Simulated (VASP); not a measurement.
# LuSb (CsCl type) (Pm-3m) in VASP: notebook, part 2 of 2

VASP 6.6.1. The steps go on from the part before.

### 3 Relaxation of cell and atoms, LDA, target pressure 45 GPa, at which the enthalpy is minimised

This run uses another cell than the first one, of 18.17 Å³/atom.

The input, INCAR:

```
SYSTEM = LuSb
PREC = Accurate
ENCUT = 600
EDIFF = 1E-6
ISMEAR = -1
SIGMA = 0.1
LREAL = .FALSE.
LASPH = .TRUE.
NELM = 80
ALGO = Normal
ISIF = 3
LWAVE = .FALSE.
LCHARG = .FALSE.
GGA = CA
IBRION = 2
NSW = 60
EDIFFG = -0.005
PSTRESS = 450.0
```

The input, KPOINTS:

```
Automatic mesh
0
G
  12 12 12
  0 0 0
```

The input, POSCAR:

```
LuSb
1.0
    3.3124162662      0.0000000000      0.0000000000
    0.0000000000      3.3124162662      0.0000000000
    0.0000000000      0.0000000000      3.3124162662
Lu Sb
1 1
Direct
    0.0000000000      0.0000000000      0.0000000000
    0.5000000000      0.5000000000      0.5000000000
```

Potentials or basis: VASP PAW PBE potentials, release 64 (Lu, Sb).

Started as:

```bash
cat potpaw_PBE.64/Lu/POTCAR potpaw_PBE.64/Sb/POTCAR > POTCAR
mpirun -np 1 vasp_std > vasp.out
```

OUTCAR:

```text
SYSTEM = LuSb
   PREC = Accurate
   ENCUT = 600
   EDIFF = 1E-6
   ISMEAR = -1
   LREAL = .FALSE.
   LASPH = .TRUE.
   NELM = 80
   ISIF = 3
   GGA = CA
   IBRION = 2
   NSW = 60
   EDIFFG = -0.005
   PSTRESS = 450.0

 ion  position               nearest neighbor table
   1  0.000  0.000  0.000-   2 2.87   2 2.87   2 2.87   2 2.87   2 2.87   2 2.87   2 2.87   2 2.87

   2  0.500  0.500  0.500-   1 2.87   1 2.87   1 2.87   1 2.87   1 2.87   1 2.87   1 2.87   1 2.87

  LATTYP: Found a simple cubic cell.
 ALAT       =     3.3124162662

  Lattice vectors:

 A1 = (   3.3124162662,   0.0000000000,   0.0000000000)
 A2 = (   0.0000000000,   3.3124162662,   0.0000000000)
 A3 = (   0.0000000000,   0.0000000000,   3.3124162662)

Analysis of symmetry for initial positions (statically):
=====================================================================
 Subroutine PRICEL returns:
 Original cell was already a primitive cell.

 Routine SETGRP: Setting up the symmetry group for a
 simple cubic supercell.

 Subroutine GETGRP returns: Found 48 space group operations
 (whereof 48 operations were pure point group operations)
 out of a pool of 48 trial point group operations.

The static configuration has the point symmetry O_h .

Analysis of symmetry for dynamics (positions and initial velocities):
=====================================================================
 Subroutine PRICEL returns:
 Original cell was already a primitive cell.

 Routine SETGRP: Setting up the symmetry group for a
 simple cubic supercell.

 Subroutine GETGRP returns: Found 48 space group operations
 (whereof 48 operations were pure point group operations)
 out of a pool of 48 trial point group operations.

The dynamic configuration has the point symmetry O_h .

 Subroutine INISYM returns: Found 48 space group operations
 (whereof 48 operations are pure point group operations),
 and found     1 'primitive' translations

----------------------------------------------------------------------------------------

[... 114 lines left out ...]
  Fermi-wavevector in a.u.,A,eV,Ry     =   1.535690  2.902034 32.087232  2.358345
  Thomas-Fermi vector in A             =   2.642444
   LORBIT       =      0    0 simple, 1 ext, 2 COOP (PROOUT), +10 PAW based schemes
   GGA     = CA    functional components
   LHFCALC =     F    Hartree Fock is set to
   AEXX    =    0.0000 exact exchange contribution
   IVDW    =     0    specifies the selected vdW correction
   LEPSILON=     F    determine dielectric tensor
   LRPA    =     F    only Hartree local field effects (RPA)
 conjugate gradient relaxation of ions
 non-spin polarized calculation
  energy-cutoff  :      600.00
  volume of cell :       36.34
 maximum number of plane-waves:      1233
 NGX is ok and might be reduce to    28
   NGX = 13   NGY = 13   NGZ = 13

--------------------------------------- Ionic step        1  -------------------------------------------

 number of electron      29.9999988 magnetization

 Free energy of the ion-electron system (eV)
  ---------------------------------------------------
  ext. energy  EPLUGINS =         0.00000000
  ---------------------------------------------------
  free energy    TOTEN  =       -10.30792549 eV

  energy without entropy =      -10.24518767  energy(sigma->0) =      -10.27655658

------------------------ aborting loop because EDIFF is reached ----------------------------------------

  FORCE on cell =-STRESS in cart. coord.  units (eV):
  Direction    XX          YY          ZZ          XY          YZ          ZX
  --------------------------------------------------------------------------------------
  -------------------------------------------------------------------------------------
  Total        8.7452332      8.7452332      8.7452332     -0.0000000      0.0000000     -0.0000000
  in kB      385.5202989    385.5202989    385.5202989     -0.0000000      0.0000000     -0.0000000
  external PRESSURE =     -64.4797011 kB  Pullay stress =     450.0000000 kB
[... 25 lines left out ...]
--------------------------------------- Ionic step        2  -------------------------------------------

 number of electron      30.0000005 magnetization

 E-fermi :  10.1957     XC(G=0): -13.4668

 val. band max:       10.1694008214   @ k =   0.2500   0.0833   0.0000
 cond. band min:      10.2164352925   @ k =   0.5000   0.2500   0.0833
 fundamental gap:      0.0470344711
 Fermi energy:        10.1956770637

 k-point     1 :       0.0000    0.0000    0.0000
  band No.  band energies     occupation
      1     -44.9784      2.00000
      2     -15.8294      2.00000
      3     -15.8294      2.00000
      4     -15.8294      2.00000
      5      -3.6883      2.00000
      6       5.5900      2.00000
[... 670 lines left out ...]
--------------------------------------- Ionic step        6  -------------------------------------------

 number of electron      29.9999994 magnetization

 Free energy of the ion-electron system (eV)
  ---------------------------------------------------
  ext. energy  EPLUGINS =         0.00000000
  ---------------------------------------------------
  free energy    TOTEN  =       -10.02649968 eV

  energy without entropy =       -9.96456398  energy(sigma->0) =       -9.99553183

 E-fermi :   9.3370     XC(G=0): -13.0282

 val. band max:        9.3119693462   @ k =   0.2500   0.0833   0.0000
 cond. band min:       9.3511604773   @ k =   0.4167   0.1667   0.0833
 fundamental gap:      0.0391911311
 Fermi energy:         9.3370080126

 k-point     1 :       0.0000    0.0000    0.0000
  band No.  band energies     occupation
      1     -45.9948      2.00000
      2     -16.8465      2.00000
      3     -16.8465      2.00000
      4     -16.8465      2.00000
      5      -4.0520      2.00000
      6       4.6449      2.00000
[... 552 lines left out ...]
  energy  without entropy=       -9.9645639814  energy(sigma->0) =       -9.99553183

  enthalpy is  TOTEN    =        -0.1228823347 eV   P V=        9.9036173453

 reached required accuracy - stopping structural energy minimisation
```

OSZICAR:

```text
N       E                     dE             d eps       ncg     rms          rms(c)
DAV:   1     0.132493371291E+03    0.13249E+03   -0.13097E+04  3996   0.537E+03
DAV:   2     0.571769394614E+00   -0.13192E+03   -0.12769E+03  3299   0.459E+02
DAV:   3    -0.100286242780E+02   -0.10600E+02   -0.10335E+02  3515   0.970E+01
[... 65 lines left out ...]
DAV:   3    -0.100264213014E+02    0.13490E-03   -0.82794E-04  5763   0.374E-01    0.171E-02
DAV:   4    -0.100264557908E+02   -0.34489E-04   -0.11766E-04  6004   0.108E-01    0.219E-02
DAV:   5    -0.100264914186E+02   -0.35628E-04   -0.39988E-05  6041   0.569E-02    0.961E-03
DAV:   6    -0.100264995878E+02   -0.81692E-05   -0.18679E-05  5897   0.656E-02    0.112E-03
DAV:   7    -0.100264996800E+02   -0.92210E-07   -0.85986E-07  2610   0.725E-03
   6 F= -.12288233E+00 E0= -.91914485E-01  d E =-.121512E-04
```

CONTCAR:

```text
LuSb
   1.00000000000000
     3.2791703122407387   -0.0000000000000000   -0.0000000000000000
    -0.0000000000000000    3.2791703122407387   -0.0000000000000000
     0.0000000000000000   -0.0000000000000000    3.2791703122407383
  Lu              Sb
     1     1
Direct
     0.0000000000000000    0.0000000000000000    0.0000000000000000
     0.5000000000000000    0.5000000000000000    0.5000000000000000

  0.00000000E+00  0.00000000E+00  0.00000000E+00
  0.00000000E+00  0.00000000E+00  0.00000000E+00
```

Wall time 4 min (1 thread of Intel Xeon 6975P-C, shared host); peak memory 0.22 GiB.

What came out:

```
Free energy                                                : -10.0265 eV
Relaxed volume                                             : 17.63 Å³/atom
Relaxed cell                                               : a = 3.279 Å, b = 3.279 Å, c = 3.279 Å, α = 90.00°, β = 90.00°, γ = 90.00°
Space group after relaxing (to 0.1 Å)                      : Pm-3m (No. 221)
Energy change on relaxing (the run minimises the enthalpy) : +140.7 meV/atom
Ionic steps                                                : 6
Pressure after relaxing                                    : 45.0 GPa
Band gap on the k mesh                                     : zero (bands 15 and 16 overlap by 2.04 eV)
```

Step by step:
| step | energy change (eV) | largest force (eV/Å) | pressure (GPa) | volume (Å³) |
| --- | --- | --- | --- | --- |
| 1 | 0.0000 | 0.0000 | 38.55 | 36.34 |
| 2 | 1.1783 | 0.0000 | 65.93 | 32.63 |
| 3 | 0.2776 | 0.0000 | 44.75 | 35.27 |
| 4 | 0.2874 | 0.0000 | 45.13 | 35.24 |
| 5 | 0.2698 | 0.0000 | 44.81 | 35.30 |
| 6 | 0.2814 | 0.0000 | 44.99 | 35.26 |

Final structure:
```
CELL_PARAMETERS angstrom
3.27917 0.00000 0.00000
0.00000 3.27917 0.00000
0.00000 0.00000 3.27917
ATOMIC_POSITIONS crystal
Lu 0.00000 0.00000 0.00000
Sb 0.50000 0.50000 0.50000
```

Levels at points of the mesh, in eV from the Fermi level:
```tsv
k point	band 12	band 13	band 14	band 15	band 16	band 17	band 18	band 19
(0.00, 0.00, 0.00)	-4.64	-1.51	-1.51	1.46	1.46	1.46	4.97	4.97
(0.50, 0.00, 0.00)	-4.59	-4.59	-0.94	-0.94	-0.50	5.14	5.87	6.84
(0.50, 0.50, 0.00)	-4.58	-3.73	-3.73	-1.69	2.34	2.34	3.80	5.80
(0.50, 0.50, 0.50)	-4.61	-4.61	-4.61	-4.25	4.34	4.34	4.34	7.86
```

Caveat: the cell is relaxed towards a set pressure, so the run minimises the enthalpy, not the energy; the PAW data sets were made with another functional, which shifts forces and pressure a little; spin-orbit coupling is left out, which moves the levels of the heavy elements.
